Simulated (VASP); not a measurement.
# Hf2NO2 in VASP: notebook

Runs on Hf2NO2. Level: PBE+D3(BJ)+U. Tasks: single point.

All numbers are computed with VASP 6.6.1; they aren't measurements. Logs are shortened: lines on timing, memory, paths and dates and some standing lists are left out, and cuts for length are marked.

### 1 The cell of the first run

The cell holds a slab with vacuum, 5 atoms: a = 3.129 Å, b = 3.129 Å, c = 34.000 Å, α = 90.00°, β = 90.00°, γ = 120.00°.

### 2 Single point, PBE+D3(BJ)+U

Contents of INCAR:

```
ALGO = Normal
DIPOL = 0.5 0.5 0.500
EDIFF = 1E-6
ENCUT = 520
GGA = PE
GGA_COMPAT = F
IDIPOL = 3
ISIF = 2
ISMEAR = 0
IVDW = 12
LASPH = T
LCHARG = F
LDAU = T
LDAUJ = 0 0 0
LDAUL = 2 -1 -1
LDAUPRINT = 1
LDAUTYPE = 2
LDAUU = 6 0 0
LDIPOL = T
LMAXMIX = 4
LREAL = F
LWAVE = F
NBANDS = 26
NELM = 200
NELMDL = -8
PREC = Accurate
SIGMA = 0.1
```

Contents of KPOINTS:

```
k-points
0
Gamma
  15 15 1
```

Contents of POSCAR:

```
Hf2NO2
1.0
    3.1291090591      0.0000000000      0.0000000000
   -1.5645545295      2.7098879364      0.0000000000
    0.0000000000      0.0000000000     34.0000000000
Hf N O
2 1 2
Direct
    0.3333333333      0.6666666667      0.5418264350
    0.6666666667      0.3333333333      0.4581735650
    0.0000000000      0.0000000000      0.5000000000
    0.0000000000      0.0000000000      0.5740249945
    0.0000000000      0.0000000000      0.4259750055
```

Potentials or basis: VASP PAW PBE potentials, release 64 (Hf_pv, N, O).

The run is started by

```
> cat potpaw_PBE.64/Hf_pv/POTCAR potpaw_PBE.64/N/POTCAR potpaw_PBE.64/O/POTCAR > POTCAR
> mpirun -np 1 vasp_std > vasp.out
```

OUTCAR:

```text
EDIFF = 1E-6
   ENCUT = 520
   GGA = PE
   ISIF = 2
   ISMEAR = 0
   IVDW = 12
   LASPH = T
   LREAL = F
   NELM = 200
   NELMDL = -8
   PREC = Accurate
 IVDW          = 12

 ion  position               nearest neighbor table
   1  0.333  0.667  0.542-   4 2.11   4 2.11   4 2.11   3 2.30   3 2.30   3 2.30   2 3.37   2 3.37
                             2 3.37
   2  0.667  0.333  0.458-   5 2.11   5 2.11   5 2.11   3 2.30   3 2.30   3 2.30   1 3.37   1 3.37
                             1 3.37
   3  0.000  0.000  0.500-   1 2.30   2 2.30   1 2.30   2 2.30   2 2.30   1 2.30
   4  0.000  0.000  0.574-   1 2.11   1 2.11   1 2.11
   5  0.000  0.000  0.426-   2 2.11   2 2.11   2 2.11

  LATTYP: Found a hexagonal cell.
 ALAT       =     3.1291090591
 C/A-ratio  =    10.8657126862

  Lattice vectors:

 A1 = (   3.1291090591,   0.0000000000,   0.0000000000)
 A2 = (  -1.5645545295,   2.7098879364,   0.0000000000)
 A3 = (   0.0000000000,   0.0000000000,  34.0000000000)

Analysis of symmetry for initial positions (statically):
=====================================================================
 Subroutine PRICEL returns:
 Original cell was already a primitive cell.

 Routine SETGRP: Setting up the symmetry group for a
 hexagonal supercell.

 Subroutine GETGRP returns: Found 12 space group operations
 (whereof 12 operations were pure point group operations)
 out of a pool of 24 trial point group operations.

The static configuration has the point symmetry D_3d.

Analysis of symmetry for dynamics (positions and initial velocities):
=====================================================================
 Subroutine PRICEL returns:
 Original cell was already a primitive cell.

 Routine SETGRP: Setting up the symmetry group for a
 hexagonal supercell.

 Subroutine GETGRP returns: Found 12 space group operations
 (whereof 12 operations were pure point group operations)
 out of a pool of 24 trial point group operations.

The dynamic configuration has the point symmetry D_3d.

 Subroutine INISYM returns: Found 12 space group operations
 (whereof 12 operations are pure point group operations),
 and found     1 'primitive' translations

----------------------------------------------------------------------------------------

                                     Primitive cell

  volume of cell :     288.3042

  direct lattice vectors                    reciprocal lattice vectors
     3.129109059  0.000000000  0.000000000     0.319579785  0.184509475  0.000000000
    -1.564554530  2.709887936  0.000000000     0.000000000  0.369018950  0.000000000
     0.000000000  0.000000000 34.000000000     0.000000000  0.000000000  0.029411765

  length of vectors
     3.129109059  3.129109059 34.000000000     0.369018950  0.369018950  0.029411765

  position of ions in fractional coordinates (direct lattice)
     0.333333333  0.666666667  0.541826435
     0.666666667  0.333333333  0.458173565
     0.000000000  0.000000000  0.500000000
     0.000000000  0.000000000  0.574024995
     0.000000000  0.000000000  0.425975005

  ion indices of the primitive-cell ions
   primitive index   ion index
                 1           1
                 2           2
                 3           3
                 4           4
                 5           5

----------------------------------------------------------------------------------------

 KPOINTS: k-points

Automatic generation of k-mesh.
 Grid dimensions read from file:
 generate k-points for:   15   15    1

 Generating k-lattice:

  Cartesian coordinates                     Fractional coordinates (reciprocal lattice)
     0.021305319  0.012300632  0.000000000     0.066666667 -0.000000000  0.000000000
     0.000000000  0.024601263  0.000000000     0.000000000  0.066666667  0.000000000
     0.000000000  0.000000000  0.029411765     0.000000000  0.000000000  1.000000000

  Length of vectors
     0.024601263  0.024601263  0.029411765

  Shift w.r.t. Gamma in fractional coordinates (k-lattice)
     0.000000000  0.000000000  0.000000000

[... 61 lines left out ...]
   NELECT =      37.0000    total number of electrons
   NUPDOWN=      -1.0000    fix difference up-down
   EMIN   =  10.00;   EMAX   =-10.00  energy-range for DOS
   EFERMI =   0.00;   METHOD = LEGACY
   ISMEAR =     0;   SIGMA  =   0.10  broadening in eV -4-tet -1-fermi 0-gaus
   EFERMI_NEDOS =   21; number of points for ismear=-14 and -15
   IALGO  =     38    algorithm
   IMIX   =      4    mixing-type and parameters
     AMIX     =   0.40;   BMIX     =  1.00
     AMIX_MAG =   1.60;   BMIX_MAG =  1.00
  volume/ion in A,a.u.               =      57.66       389.11
  Fermi-wavevector in a.u.,A,eV,Ry     =   0.825769  1.560477  9.277731  0.681894
  Thomas-Fermi vector in A             =   1.937685
   LORBIT       =      0    0 simple, 1 ext, 2 COOP (PROOUT), +10 PAW based schemes
 LDA+U is selected, type is set to LDAUTYPE =  2
   angular momentum for each species LDAUL =     2   -1   -1
   U (eV)           for each species LDAUU =   6.0  0.0  0.0
   J (eV)           for each species LDAUJ =   0.0  0.0  0.0
   GGA     = PE    functional components
   LHFCALC =     F    Hartree Fock is set to
   AEXX    =    0.0000 exact exchange contribution
   IVDW    =    12    specifies the selected vdW correction
   LEPSILON=     F    determine dielectric tensor
   LRPA    =     F    only Hartree local field effects (RPA)
 non-spin polarized calculation
 Gauss-broadening in eV      SIGMA  =   0.10
  energy-cutoff  :      520.00
  volume of cell :      288.30
 maximum number of plane-waves:      7806
 NGX is ok and might be reduce to    24
   NGX = 11   NGY = 11   NGZ =127

 dipolmoment           0.000000      0.000000     -0.000000 electrons x Angstroem

atom =   1  type =  1  l = 2

 onsite density matrix

spin component  1

  0.1529 -0.0000 -0.0000  0.0250  0.0000
 -0.0000  0.1598  0.0000  0.0000  0.0250
 -0.0000  0.0000  0.0971 -0.0000  0.0000
  0.0250  0.0000 -0.0000  0.1598  0.0000
  0.0000  0.0250  0.0000  0.0000  0.1529

spin component  2

  0.1529 -0.0000 -0.0000  0.0250  0.0000
 -0.0000  0.1598  0.0000  0.0000  0.0250
 -0.0000  0.0000  0.0971 -0.0000  0.0000
  0.0250  0.0000 -0.0000  0.1598  0.0000
  0.0000  0.0250  0.0000  0.0000  0.1529

 occupancies and eigenvectors

  o =  0.0971  v = -0.0000 -0.0000 -1.0000  0.0000  0.0000  0.0000  0.0000  0.0000  0.0000  0.0000      0.0000  0.0000  0.0000  0.0000  0.0000  0.0000  0.0000  0.0000  0.0000  0.0000
  o =  0.0971  v =  0.0000  0.0000  0.0000  0.0000  0.0000 -0.0000 -0.0000 -1.0000  0.0000  0.0000      0.0000  0.0000  0.0000  0.0000  0.0000  0.0000  0.0000  0.0000  0.0000  0.0000
  o =  0.1311  v = -0.5708 -0.4292  0.0000  0.4973  0.4926  0.0000  0.0000  0.0000  0.0000  0.0000      0.0000  0.0000  0.0000  0.0000  0.0000  0.0000  0.0000  0.0000  0.0000  0.0000
  o =  0.1311  v =  0.0000  0.0000  0.0000  0.0000  0.0000 -0.5708 -0.4292  0.0000  0.4973  0.4926      0.0000  0.0000  0.0000  0.0000  0.0000  0.0000  0.0000  0.0000  0.0000  0.0000
  o =  0.1311  v =  0.0000  0.0000  0.0000  0.0000  0.0000 -0.4926  0.4973  0.0000  0.4292 -0.5708      0.0000  0.0000  0.0000  0.0000  0.0000  0.0000  0.0000  0.0000  0.0000  0.0000
  o =  0.1311  v = -0.4926  0.4973  0.0000  0.4292 -0.5708  0.0000  0.0000  0.0000  0.0000  0.0000      0.0000  0.0000  0.0000  0.0000  0.0000  0.0000  0.0000  0.0000  0.0000  0.0000
  o =  0.1816  v =  0.0000  0.0000  0.0000  0.0000  0.0000 -0.4973  0.4927  0.0000 -0.5707  0.4293      0.0000  0.0000  0.0000  0.0000  0.0000  0.0000  0.0000  0.0000  0.0000  0.0000
  o =  0.1816  v = -0.4973  0.4927  0.0000 -0.5707  0.4293  0.0000  0.0000  0.0000  0.0000  0.0000      0.0000  0.0000  0.0000  0.0000  0.0000  0.0000  0.0000  0.0000  0.0000  0.0000
  o =  0.1816  v =  0.4293  0.5707 -0.0000  0.4927  0.4973  0.0000  0.0000  0.0000  0.0000  0.0000      0.0000  0.0000  0.0000  0.0000  0.0000  0.0000  0.0000  0.0000  0.0000  0.0000
  o =  0.1816  v =  0.0000  0.0000  0.0000  0.0000  0.0000  0.4293  0.5707 -0.0000  0.4927  0.4973      0.0000  0.0000  0.0000  0.0000  0.0000  0.0000  0.0000  0.0000  0.0000  0.0000

atom =   2  type =  1  l = 2

 onsite density matrix

spin component  1

  0.1529 -0.0000 -0.0000  0.0250  0.0000
 -0.0000  0.1598  0.0000  0.0000  0.0250
 -0.0000  0.0000  0.0971 -0.0000  0.0000
  0.0250  0.0000 -0.0000  0.1598  0.0000
  0.0000  0.0250  0.0000  0.0000  0.1529

spin component  2

  0.1529 -0.0000 -0.0000  0.0250  0.0000
 -0.0000  0.1598  0.0000  0.0000  0.0250
 -0.0000  0.0000  0.0971 -0.0000  0.0000
  0.0250  0.0000 -0.0000  0.1598  0.0000
  0.0000  0.0250  0.0000  0.0000  0.1529

 occupancies and eigenvectors

  o =  0.0971  v = -0.0000 -0.0000 -1.0000  0.0000  0.0000  0.0000  0.0000  0.0000  0.0000  0.0000      0.0000  0.0000  0.0000  0.0000  0.0000  0.0000  0.0000  0.0000  0.0000  0.0000
  o =  0.0971  v =  0.0000  0.0000  0.0000  0.0000  0.0000 -0.0000 -0.0000 -1.0000  0.0000  0.0000      0.0000  0.0000  0.0000  0.0000  0.0000  0.0000  0.0000  0.0000  0.0000  0.0000
  o =  0.1311  v = -0.5707 -0.4293  0.0000  0.4972  0.4928  0.0000  0.0000  0.0000  0.0000  0.0000      0.0000  0.0000  0.0000  0.0000  0.0000  0.0000  0.0000  0.0000  0.0000  0.0000
  o =  0.1311  v =  0.0000  0.0000  0.0000  0.0000  0.0000 -0.5707 -0.4293  0.0000  0.4972  0.4928      0.0000  0.0000  0.0000  0.0000  0.0000  0.0000  0.0000  0.0000  0.0000  0.0000
  o =  0.1311  v =  0.0000  0.0000  0.0000  0.0000  0.0000 -0.4928  0.4972  0.0000  0.4293 -0.5707      0.0000  0.0000  0.0000  0.0000  0.0000  0.0000  0.0000  0.0000  0.0000  0.0000
  o =  0.1311  v = -0.4928  0.4972  0.0000  0.4293 -0.5707  0.0000  0.0000  0.0000  0.0000  0.0000      0.0000  0.0000  0.0000  0.0000  0.0000  0.0000  0.0000  0.0000  0.0000  0.0000
  o =  0.1816  v =  0.0000  0.0000  0.0000  0.0000  0.0000 -0.4972  0.4927  0.0000 -0.5707  0.4293      0.0000  0.0000  0.0000  0.0000  0.0000  0.0000  0.0000  0.0000  0.0000  0.0000
  o =  0.1816  v = -0.4972  0.4927  0.0000 -0.5707  0.4293  0.0000  0.0000  0.0000  0.0000  0.0000      0.0000  0.0000  0.0000  0.0000  0.0000  0.0000  0.0000  0.0000  0.0000  0.0000
  o =  0.1816  v =  0.4293  0.5707 -0.0000  0.4927  0.4972  0.0000  0.0000  0.0000  0.0000  0.0000      0.0000  0.0000  0.0000  0.0000  0.0000  0.0000  0.0000  0.0000  0.0000  0.0000
  o =  0.1816  v =  0.0000  0.0000  0.0000  0.0000  0.0000  0.4293  0.5707 -0.0000  0.4927  0.4972      0.0000  0.0000  0.0000  0.0000  0.0000  0.0000  0.0000  0.0000  0.0000  0.0000

 number of electron      36.9999978 magnetization

 dipolmoment           0.000000      0.000000      0.000000 electrons x Angstroem

 Free energy of the ion-electron system (eV)
  ---------------------------------------------------
  ext. energy  EPLUGINS =         0.00000000
  ---------------------------------------------------
  free energy    TOTEN  =       -42.12884289 eV

  energy without entropy =      -42.11781369  energy(sigma->0) =      -42.12332829

 E-fermi :  -3.4327     XC(G=0):  -2.7889

 val. band max:       -3.4671502254   @ k =   0.2667   0.2000   0.0000
 cond. band min:      -3.3890793929   @ k =   0.2000   0.1333   0.0000
 fundamental gap:      0.0780708325
 Fermi energy:        -3.4326563171

 k-point     1 :       0.0000    0.0000    0.0000
  band No.  band energies     occupation
      1     -36.0811      2.00000
      2     -35.7839      2.00000
      3     -35.5159      2.00000
      4     -35.5159      2.00000
      5     -35.4974      2.00000
      6     -35.4974      2.00000
[... 685 lines left out ...]
     25       3.3898      0.00000
     26       3.8050      0.00000

 [... further k-points ...]

------------------------ aborting loop because EDIFF is reached ----------------------------------------

 vacuum level on the upper side and lower side of the slab       (xc-potential included)        -0.008        -0.008

 Edisp (eV)   -0.98344

 E8    (eV) :    -0.4646

  FORCE on cell =-STRESS in cart. coord.  units (eV):
  Direction    XX          YY          ZZ          XY          YZ          ZX
  --------------------------------------------------------------------------------------
  -------------------------------------------------------------------------------------
  Total       7.33084     7.33084     4.97549     0.00000     0.00000     0.00000
  in kB      40.73928    40.73928    27.65001     0.00000     0.00000     0.00000
  external pressure =       36.38 kB  Pullay stress =        0.00 kB

 VOLUME and BASIS-vectors are now :
 -----------------------------------------------------------------------------
  energy-cutoff  :      520.00
  volume of cell :      288.30
      direct lattice vectors                 reciprocal lattice vectors
     3.129109059  0.000000000  0.000000000     0.319579785  0.184509475  0.000000000
    -1.564554530  2.709887936  0.000000000     0.000000000  0.369018950  0.000000000
     0.000000000  0.000000000 34.000000000     0.000000000  0.000000000  0.029411765

 POSITION                                       TOTAL-FORCE (eV/Angst)
 -----------------------------------------------------------------------------------
     -0.00000      1.80659     18.42210        -0.000000      0.000000      0.336412
      1.56455      0.90330     15.57790         0.000000      0.000000     -0.336412
      0.00000      0.00000     17.00000         0.000000      0.000000      0.000000
      0.00000      0.00000     19.51685        -0.000000      0.000000      0.817022
      0.00000      0.00000     14.48315        -0.000000      0.000000     -0.817022
 -----------------------------------------------------------------------------------
    total drift:                                0.000000      0.000000      0.000000

  FREE ENERGIE OF THE ION-ELECTRON SYSTEM (eV)
  ---------------------------------------------------
  free  energy   TOTEN  =       -43.1122806412 eV

  energy  without entropy=      -43.1012514420  energy(sigma->0) =      -43.10676604

 vacuum level on the upper side and lower side of the slab         2.556         2.556
```

Run time: 8.6 min. Hardware: 1 thread of Oxide Virtual Turin-like, shared host; peak memory 0.47 GiB.

What came out:

* Free energy: -43.1123 eV
* Largest force: 0.817 eV/Å
* Band gap on the k mesh: zero (an odd number of electrons rules out a gap without spin polarisation)
* Dispersion energy per atom: -0.197 eV

Forces on the atoms (eV/Å):
```
Hf   0.000  0.000  0.336
Hf   0.000  0.000 -0.336
N    0.000  0.000  0.000
O    0.000  0.000  0.817
O    0.000  0.000 -0.817
```

Eigenvalues of the final occupation matrices:
```csv
site,spin,trace,eigenvalues
site 1 d,1,0.72,0.10 0.13 0.13 0.18 0.18
site 1 d,2,0.72,0.10 0.13 0.13 0.18 0.18
site 2 d,1,0.72,0.10 0.13 0.13 0.18 0.18
site 2 d,2,0.72,0.10 0.13 0.13 0.18 0.18
```

Caveat: spin-orbit coupling is left out, which moves the levels of the heavy elements; an odd number of electrons without spin polarisation forces a metal; a magnetic or distorted state may lie lower; U without spin polarisation on a metal has little footing.

(Part 1 of 2 ends here.)

The gap in the log of VASP goes by the Fermi energy; the results here count the filled bands.